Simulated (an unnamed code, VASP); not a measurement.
# AlP in two plane-wave programs, part 2 of 2

One calculation is typed for both programs; each brings its own data sets. How far apart do they land? The cell is taken from a series of runs on this material, whose earlier steps may have relaxed, scaled, displaced or heated it; both programs get it as it stands.

VASP 6.6.1 and the unnamed code.

So far: The starting structure; the unnamed code: zone-centre phonons, PBE, pair 1; VASP: zone-centre phonons, PBE, pair 1.

### Step 3. VASP: zone-centre phonons, PBE, pair 1 (continued)

Level of this step: PBE; plane waves and PAW (Al, P) (VASP).

Numbers of over 12 decimals in the logs are rounded to 6 here.

Parts of OUTCAR (step 3):

```text
ion  position               nearest neighbor table
   1  0.334  0.668  0.410-   2 2.26   2 2.26   2 2.27
   2  0.666  0.332  0.410-   1 2.26   1 2.26   1 2.27

  LATTYP: Found a base centered orthorhombic cell.
 ALAT       =     3.8998044724
 B/A-ratio  =     1.7495462703
 C/A-ratio  =     6.2567239390

 Subroutine GETGRP returns: Found  4 space group operations
 (whereof  2 operations were pure point group operations)

The static configuration has the point symmetry C_1h.
 The point group associated with its full space group is C_2v.

 Found     25 irreducible k-points:

   k-points           NKPTS =     25   k-points in BZ     NKDIM =     25   number of bands    NBANDS=     10

   dimension x,y,z NGX =    28 NGY =   30 NGZ =  180
   dimension x,y,z NGXF=    56 NGYF=   60 NGZF=  360

   ENCUT  =  500.0 eV  36.75 Ry    6.06 a.u.   7.11  7.16 44.49*2*pi/ulx,y,z

   NELECT =       8.0000    total number of electrons

 k-points in reciprocal lattice and weights: Automatic mesh
   0.00000000  0.00000000  0.00000000       0.012
   0.11111111 -0.00000000  0.00000000       0.049
   0.22222222 -0.00000000  0.00000000       0.049
   0.33333333  0.00000000  0.00000000       0.049
   0.44444444 -0.00000000  0.00000000       0.049
   0.00000000  0.11111111  0.00000000       0.025
   0.11111111  0.11111111  0.00000000       0.049
   0.22222222  0.11111111  0.00000000       0.049
   0.33333333  0.11111111  0.00000000       0.049
[...]
0.00000000  0.44444444  0.00000000       0.025
   0.11111111  0.44444444  0.00000000       0.025

 average (electrostatic) potential at core
       1 -84.1249       2 -91.2119

  Total        0.6008072      0.2755958     -0.0051049      0.0000000      0.0000000      0.0000000
  in kB        2.9653418      1.3602295     -0.0251958      0.0000000      0.0000000      0.0000000
  external PRESSURE =       1.4334585 kB  Pullay stress =       0.0000000 kB

  energy-cutoff  :      500.00
  volume of cell :      324.62
      direct lattice vectors                 reciprocal lattice vectors
     3.899804472  0.000000000  0.000000000     0.256423112  0.146565493  0.000000000
    -1.949902236  3.411444185  0.000000000     0.000000000  0.293130987  0.000000000
     0.000000000  0.000000000 24.400000000     0.000000000  0.000000000  0.040983607

 POSITION                                       TOTAL-FORCE (eV/Angst)
 -----------------------------------------------------------------------------------
     -0.00000      2.27839     10.00000        -0.000000     -0.000322      0.000000
      1.94990      1.13306     10.00000         0.000000      0.000322      0.000000
 -----------------------------------------------------------------------------------
    total drift:                                0.000002     -0.000050      0.000002

 Eigenvectors and eigenvalues of the dynamical matrix
 ----------------------------------------------------

   1 f  =   16.023029 THz   100.675663 2PiTHz  534.470730 cm-1    66.265895 meV
             X         Y         Z           dx          dy          dz
     -0.000000  2.278388 10.000000     0.731069    0.000000    0.000000
      1.949902  1.133056 10.000000    -0.682303    0.000000    0.000000

   2 f  =   16.013945 THz   100.618584 2PiTHz  534.167708 cm-1    66.228325 meV
             X         Y         Z           dx          dy          dz
     -0.000000  2.278388 10.000000     0.000000    0.730969    0.000000
      1.949902  1.133056 10.000000     0.000000   -0.682411    0.000000

   3 f  =    0.696061 THz     4.373481 2PiTHz   23.218102 cm-1     2.878676 meV
             X         Y         Z           dx          dy          dz
     -0.000000  2.278388 10.000000     0.000000    0.000000   -0.700771
      1.949902  1.133056 10.000000     0.000000    0.000000    0.713386

   4 f/i=    0.000208 THz     0.001310 2PiTHz    0.006952 cm-1     0.000862 meV
             X         Y         Z           dx          dy          dz
     -0.000000  2.278388 10.000000    -0.682303    0.000000    0.000000
      1.949902  1.133056 10.000000    -0.731069    0.000000    0.000000

   5 f/i=    0.002143 THz     0.013464 2PiTHz    0.071477 cm-1     0.008862 meV
             X         Y         Z           dx          dy          dz
     -0.000000  2.278388 10.000000     0.000000   -0.682411    0.000000
      1.949902  1.133056 10.000000     0.000000   -0.730969    0.000000

   6 f/i=    0.030226 THz     0.189914 2PiTHz    1.008223 cm-1     0.125004 meV
             X         Y         Z           dx          dy          dz
     -0.000000  2.278388 10.000000     0.000000    0.000000    0.713386
      1.949902  1.133056 10.000000     0.000000    0.000000    0.700771

 ELASTIC MODULI CONTR FROM IONIC RELAXATION (kBar)
 Direction    XX          YY          ZZ          XY          YZ          ZX
 --------------------------------------------------------------------------------
 XX         -49.0950     46.1594     -0.0047      0.0000      0.0000      0.0000
 YY          46.1594    -43.3994      0.0044     -0.0000      0.0000      0.0000
 ZZ          -0.0047      0.0044     -0.0000      0.0000      0.0000      0.0000
 XY           0.0000     -0.0000      0.0000    -47.8469      0.0000      0.0000
 YZ           0.0000      0.0000      0.0000      0.0000     -0.0012      0.0000
 ZX           0.0000      0.0000      0.0000      0.0000      0.0000      0.0000
 --------------------------------------------------------------------------------
```

### Step 4. Differences

Known differences besides the potentials themselves: fixed occupations in the unnamed code, narrow Gaussian smearing in VASP; the unnamed code cuts the interaction across the vacuum, VASP repeats the sheet without a dipole correction; the cutoff is 420 eV in the unnamed code and 500 eV in VASP. Total energies have different zeros and are not compared.

Both answers:

```csv
quantity,unnamed code,VASP,difference
optical mode 1 (cm⁻¹),34.0,23.2,+10.8
optical mode 2 (cm⁻¹),534.8,534.2,+0.12 %
optical mode 3 (cm⁻¹),535.1,534.5,+0.12 %
```

Modes are paired by rising frequency, not by their patterns, so a pair may set unlike modes beside each other; they are those without the splitting of longitudinal modes. Where the cell holds vacuum, a pressure given here is an average over it and none of the material.

### Step 5. VASP: zone-centre phonons, PBE, pair 2

Second derivatives magnify differences that forces hide, and they need a tight electronic threshold.

Input file INCAR:

```
SYSTEM = AlP
PREC = Accurate
ENCUT = 500
EDIFF = 1E-08
NELM = 120
ISMEAR = 0
SIGMA = 0.01
LREAL = .FALSE.
ALGO = Normal
GGA = PE
NBANDS = 10
LORBIT = 11
LWAVE = .FALSE.
LCHARG = .FALSE.
ISIF = 2
IBRION = 8
LASPH = .TRUE.
GGA_COMPAT = .FALSE.
EFERMI = MIDGAP
NELMDL = -8
KPAR = 2
```

Input file POSCAR:

```
AlP
1.0
    3.9391964368      0.0000000000      0.0000000000
   -1.9695982184      3.3773297429      0.0000000000
    0.0000000000      0.0000000000     24.4000000000
Al P
1 1
Direct
    0.3327226700      0.6654453401      0.4098360656
    0.6672773299      0.3345546599      0.4098360656
```

Input file KPOINTS:

```
Automatic mesh
0
Gamma
9 9 1
0 0 0
```

PAW data sets: Al and P (PBE family, release 64).

Launch:

```bash
> mpirun -np 2 vasp_std
```

The log of the run:

```text
[... set-up lines as in an earlier step ...]
 entering main loop
       N       E                     dE             d eps       ncg     rms          rms(c)
DAV:   1     0.431145759289E+02    0.43115E+02   -0.21151E+03   500   0.468E+02
DAV:   2    -0.470837753128E+01   -0.47823E+02   -0.43330E+02   742   0.793E+01
DAV:   3    -0.989669812305E+01   -0.51883E+01   -0.51790E+01   680   0.332E+01
DAV:   4    -0.100114913357E+02   -0.11479E+00   -0.11477E+00   788   0.608E+00
[...]
DAV:  26    -0.932855565133E+01   -0.25047E-07   -0.12958E-10   732   0.454E-05    0.240E-05
DAV:  27    -0.932855566160E+01   -0.10274E-07   -0.77883E-11   606   0.347E-05    0.117E-05
DAV:  28    -0.932855566201E+01   -0.40438E-09    0.53127E-11   724   0.823E-06
   1 F= -.93285557E+01 E0= -.93285557E+01  d E =0.000000E+00
 Linear response reoptimize wavefunctions to high precision
DAV:   1    -0.932855566190E+01    0.11039E-09    0.59739E-11   626   0.585E-06
DAV:   2    -0.932855566192E+01   -0.25807E-10    0.58274E-11   740   0.117E-06
 Linear response DOF=           6
 Linear response progress:
[...]
RMM:  11    -0.512182679241E-01   -0.57632E-07   -0.44556E-09   950   0.407E-05    0.125E-05
RMM:  12    -0.512182358890E-01    0.32035E-07    0.44265E-08  1008   0.267E-05    0.455E-06
RMM:  13    -0.512182450198E-01   -0.91307E-08   -0.57770E-09  1030   0.250E-05    0.267E-06
 first order change of Fermi-energy  -0.79518E+00
 force on displaced ion       2 direction 2 :   0.000 -15.156   0.000
 Linear response progress:
  Degree of freedom:   6/  6
       N       E                     dE             d eps       ncg     rms          rms(c)
RMM:   1    -0.673638197895E-01   -0.67364E-01    0.53943E-02   948   0.140E+00
RMM:   2    -0.677441335819E-01   -0.38031E-03   -0.25036E-03   831   0.290E-01    0.538E-02
RMM:   3    -0.678178505499E-01   -0.73717E-04   -0.31333E-04   921   0.810E-02    0.361E-02
RMM:   4    -0.678704579244E-01   -0.52607E-04   -0.50627E-05   967   0.273E-02    0.221E-02
[...]
RMM:  14    -0.678467668829E-01   -0.98813E-07    0.31075E-08  1061   0.637E-05    0.627E-06
RMM:  15    -0.678467319363E-01    0.34947E-07    0.33643E-08  1057   0.372E-05    0.512E-06
RMM:  16    -0.678467341251E-01   -0.21888E-08    0.10531E-08  1023   0.241E-05    0.276E-06
 first order change of Fermi-energy  -0.30222E-04
 force on displaced ion       2 direction 3 :  -0.000  -0.001  -0.032
 Linear response finished
```

From OUTCAR (step 5):

```text
  Total        0.2777617      0.5986947     -0.0051088      0.0000000      0.0000000      0.0000000
  in kB        1.3709196      2.9549156     -0.0252150      0.0000000      0.0000000      0.0000000
  external PRESSURE =       1.4335401 kB  Pullay stress =       0.0000000 kB

 POSITION                                       TOTAL-FORCE (eV/Angst)
 -----------------------------------------------------------------------------------
     -0.00000      2.24743     10.00000         0.000000     -0.000083      0.000000
      1.96960      1.12990     10.00000        -0.000000      0.000083      0.000000
 -----------------------------------------------------------------------------------
    total drift:                               -0.000000      0.000056      0.000003

[... 1 part as in an earlier step ...]

[... 1 further part left out ...]
```

### Step 6. The unnamed code: zone-centre phonons, PBE, pair 2

The same cell, functional and mesh now go to the unnamed code, which takes its cutoff from its data sets.

The cell is taken from a series of runs on this material, whose earlier steps may have relaxed, scaled, displaced or heated it; both programs get it as it stands.

Input file input.yaml:

```yaml
crystal:
  lattice:
    - [3.9391964368, 0.0, 0.0]
    - [-1.9695982184, 3.3773297429, 0.0]
    - [0.0, 0.0, 24.4]
  atoms:
    - { symbol: Al, position: [0.33272267, 0.6654453401, 0.4098360656] }
    - { symbol: P, position: [0.66727733, 0.3345546599, 0.4098360656] }
  periodic: [true, true, false]
kpoints:
  mp_grid: { grid: [9, 9, 1] }
hamiltonian:
  xc: pbe
  pseudopotentials: { kind: paw, paw: { folder: soft_1 } }
scf:
  occupations: { method: fixed }
output:
  eigenvalues: true
phonons:
  method: dfpt
```

Launch:

```bash
> dft run input.yaml --threads 4 --pin off --max-ram 16384MiB --backend cpu --events-out ev --progress --plain --runs-dir out
```

The log of the run:

```text
[...]
Crystal: 2 atoms, lattice volume = 324.617 Å³
Basis set: ecut = 420 eV, 6441 PW (Γ), exchange–correlation on 54×54×360 points (8 copies of the dense FFT grid, shifted against one another)
Bands: 8, of which v1, the nominal top of the filled ones, is band 4 counted from 1 (3 counted from 0)
Symmetry: 4 space group operations
k-points: 25 of 81 (irreducible under 2 space group operations, time reversal used)
[...]
E sigma→0 (E₀):  -1293.394817 eV
Fermi energy:    -5.353291 eV
[...]
--- Band table (eV; the first three rows and the last of 25) ---
[...]
° read free of the cell's end (the report's vacuum.weakly_bound_levels)
[...]
ASR residual: 4.423e-5 → 0.000e0 eV/Å²; symmetrization residual: 2.384e-6 eV/Å²
[...]
ASR residual per site (eV/Å²): 2.79e-5 4.42e-5
  Γ frequencies (cm⁻¹): 0.00 0.00 0.00 33.98 534.75 535.20
[...]
[key lines of the parts left out:]
SCF converged after 10 iterations
Free energy (F): -1293.394817 eV
```

Elapsed: 8.7 s, on 4 threads of Arm Neoverse V2, shared host; peak memory 0.71 GiB.

### Step 7. Comparison

The two programs side by side:

```csv
quantity,unnamed code,VASP,difference
optical mode 1 (cm⁻¹),34.0,23.4,+10.6
optical mode 2 (cm⁻¹),534.8,534.1,+0.13 %
optical mode 3 (cm⁻¹),535.2,534.6,+0.12 %
```

Modes are paired by rising frequency, not by their patterns, so a pair may set unlike modes beside each other; they are those without the splitting of longitudinal modes. Where the cell holds vacuum, a pressure given here is an average over it and none of the material.

### Step 8. The unnamed code: zone-centre phonons, PBE, pair 3

Second derivatives magnify differences that forces hide, and they need a tight electronic threshold.

The cell is taken from a series of runs on this material, whose earlier steps may have relaxed, scaled, displaced or heated it; both programs get it as it stands.

input.yaml, the sections that differ from step 6:

```yaml
crystal:
  lattice:
    - [3.9785884012, 0.0, 0.0]
    - [-1.9892942006, 3.4114441847, 0.0]
    - [0.0, 0.0, 24.4]
  atoms:
    - { symbol: Al, position: [0.3327658659, 0.6655317319, 0.4098360656] }
    - { symbol: P, position: [0.6672341341, 0.3344682681, 0.4098360656] }
  periodic: [true, true, false]
# kpoints, hamiltonian, scf, output, phonons: as in step 6
```

The log of the run:

```text
[...]
Crystal: 2 atoms, lattice volume = 331.175 Å³
Basis set: ecut = 420 eV, 6557 PW (Γ), exchange–correlation on 54×54×360 points (8 copies of the dense FFT grid, shifted against one another)
Bands: 8, of which v1, the nominal top of the filled ones, is band 4 counted from 1 (3 counted from 0)
Symmetry: 4 space group operations
k-points: 25 of 81 (irreducible under 2 space group operations, time reversal used)
[...]
E sigma→0 (E₀):  -1293.394870 eV
Fermi energy:    -5.348220 eV
[...]
--- Band table (eV; the first three rows and the last of 25) ---
[...]
° read free of the cell's end (the report's vacuum.weakly_bound_levels)
[...]
ASR residual: 6.305e-5 → 0.000e0 eV/Å²; symmetrization residual: 2.288e-6 eV/Å²
[...]
ASR residual per site (eV/Å²): 1.25e-5 6.30e-5
  Γ frequencies (cm⁻¹): 0.00 0.00 0.00 68.57 512.08 513.43
[...]
[key lines of the parts left out:]
SCF converged after 11 iterations
Free energy (F): -1293.394870 eV
```

Run time: 9.3 s. Hardware: 4 threads of Arm Neoverse V2, shared host; peak memory 0.72 GiB.

### Step 9. VASP: zone-centre phonons, PBE, pair 3

The same cell, functional and mesh now go to VASP, with its own data sets.

INCAR is that of step 5.

Input file POSCAR:

```
AlP
1.0
    3.9785884012      0.0000000000      0.0000000000
   -1.9892942006      3.4114441847      0.0000000000
    0.0000000000      0.0000000000     24.4000000000
Al P
1 1
Direct
    0.3327658659      0.6655317319      0.4098360656
    0.6672341340      0.3344682681      0.4098360656
```

KPOINTS is that of step 5.

Launch:

```bash
> mpirun -np 2 vasp_std
```

The log of the run:

```text
[... set-up lines as in an earlier step ...]
 entering main loop
       N       E                     dE             d eps       ncg     rms          rms(c)
DAV:   1     0.423950465727E+02    0.42395E+02   -0.20720E+03   500   0.464E+02
DAV:   2    -0.447272158881E+01   -0.46868E+02   -0.42933E+02   716   0.792E+01
DAV:   3    -0.985655136367E+01   -0.53838E+01   -0.53759E+01   698   0.330E+01
DAV:   4    -0.999019325324E+01   -0.13364E+00   -0.13361E+00   820   0.619E+00
[...]
DAV:  26    -0.932818130690E+01   -0.26758E-07   -0.12662E-10   756   0.433E-05    0.214E-05
DAV:  27    -0.932818132037E+01   -0.13468E-07   -0.11672E-10   602   0.381E-05    0.973E-06
DAV:  28    -0.932818132085E+01   -0.48522E-09    0.49669E-11   756   0.741E-06
   1 F= -.93281813E+01 E0= -.93281813E+01  d E =0.000000E+00
 Linear response reoptimize wavefunctions to high precision
DAV:   1    -0.932818132070E+01    0.15302E-09    0.55592E-11   588   0.606E-06
DAV:   2    -0.932818132071E+01   -0.14779E-10    0.57345E-11   754   0.120E-06
 Linear response DOF=           6
 Linear response progress:
[...]
RMM:  12    -0.509740573952E-01    0.27418E-07    0.18757E-07   999   0.356E-05    0.417E-06
RMM:  13    -0.509740734200E-01   -0.16025E-07    0.19460E-07  1026   0.342E-05    0.305E-06
RMM:  14    -0.509740682361E-01    0.51838E-08    0.39381E-08  1035   0.290E-05    0.235E-06
 first order change of Fermi-energy  -0.93292E-03
 force on displaced ion       2 direction 2 :   0.000 -13.951   0.000
 Linear response progress:
  Degree of freedom:   6/  6
       N       E                     dE             d eps       ncg     rms          rms(c)
RMM:   1    -0.667615734099E-01   -0.66762E-01    0.53644E-02   952   0.139E+00
RMM:   2    -0.671451494635E-01   -0.38358E-03   -0.25206E-03   835   0.291E-01    0.517E-02
RMM:   3    -0.672252613446E-01   -0.80112E-04   -0.29285E-04   921   0.799E-02    0.349E-02
RMM:   4    -0.672773458958E-01   -0.52085E-04   -0.46743E-05   965   0.266E-02    0.216E-02
[...]
RMM:  14    -0.672577570488E-01   -0.95241E-07   -0.54020E-09  1059   0.897E-05    0.460E-06
RMM:  15    -0.672577191309E-01    0.37918E-07   -0.50229E-09  1055   0.565E-05    0.484E-06
RMM:  16    -0.672577233065E-01   -0.41756E-08    0.17895E-08  1026   0.438E-05    0.112E-06
 first order change of Fermi-energy  -0.24816E-04
 force on displaced ion       2 direction 3 :  -0.000   0.001  -0.224
 Linear response finished
```

Hardware: 2 MPI ranks of Intel Xeon 6975P-C (Granite Rapids), shared host.

OUTCAR, selected parts (step 9):

```text
  Total       -0.6398392     -0.3094007     -0.0050134      0.0000000      0.0000000      0.0000000
  in kB       -3.0954536     -1.4968377     -0.0242544      0.0000000      0.0000000      0.0000000
  external PRESSURE =      -1.5388486 kB  Pullay stress =       0.0000000 kB

 POSITION                                       TOTAL-FORCE (eV/Angst)
 -----------------------------------------------------------------------------------
     -0.00000      2.27042     10.00000         0.000000     -0.000109      0.000000
      1.98929      1.14102     10.00000        -0.000000      0.000109      0.000000
 -----------------------------------------------------------------------------------
    total drift:                                0.000000     -0.000105      0.000003

[... 1 part as in an earlier step ...]

[... 1 further part left out ...]
```

### Step 10. Side by side

Both answers:

```csv
quantity,unnamed code,VASP,difference
optical mode 1 (cm⁻¹),68.6,64.5,+6.32 %
optical mode 2 (cm⁻¹),512.1,511.4,+0.13 %
optical mode 3 (cm⁻¹),513.4,512.8,+0.12 %
```

Modes are paired by rising frequency, not by their patterns, so a pair may set unlike modes beside each other; they are those without the splitting of longitudinal modes. Where the cell holds vacuum, a pressure given here is an average over it and none of the material.

### Step 11. What came out

```
r.m.s. difference of the optical zone-centre modes, each program's sorted by frequency (zone-centre phonons, PBE, pair 1) : 6.2 cm⁻¹
r.m.s. difference of the optical zone-centre modes, each program's sorted by frequency (zone-centre phonons, PBE, pair 2) : 6.2 cm⁻¹
r.m.s. difference of the optical zone-centre modes, each program's sorted by frequency (zone-centre phonons, PBE, pair 3) : 2.4 cm⁻¹
difference in optical mode 1 (zone-centre phonons, PBE, pair 3)                                                           : +6.3 %
```

**Reading.** The r.m.s. difference of the optical zone-centre modes, each program's sorted by frequency is 6.2 cm⁻¹ (zone-centre phonons, PBE, pair 1). What causes the difference of the zone-centre phonons, PBE, pair 1 pair stays open here. What causes the difference of the zone-centre phonons, PBE, pair 2 pair stays open here. Among the rows given in per cent, the largest difference of the zone-centre phonons, PBE, pair 3 pair is in optical mode 1, +6.3 %. 5 further pairs of this series are not shown here. Such differences can come from data sets, numerical settings and the points named under the comparisons, not from the functional's error against experiment.

[Lines on the potential files, build, host, timing and source positions are cut from VASP's logs without a mark.]

[Logs are printed without paths, hosts, clocks, repeated set-up lines and the standing remarks that a program may print on its own settings, such as how far it seeks lower states.]

[Hosts, paths, dates, database ids (printed as entryN), source tags and the programs' standing remarks are cut or masked in the printed files.]

[VASP runs that did not converge can be left out without a line of their own.]
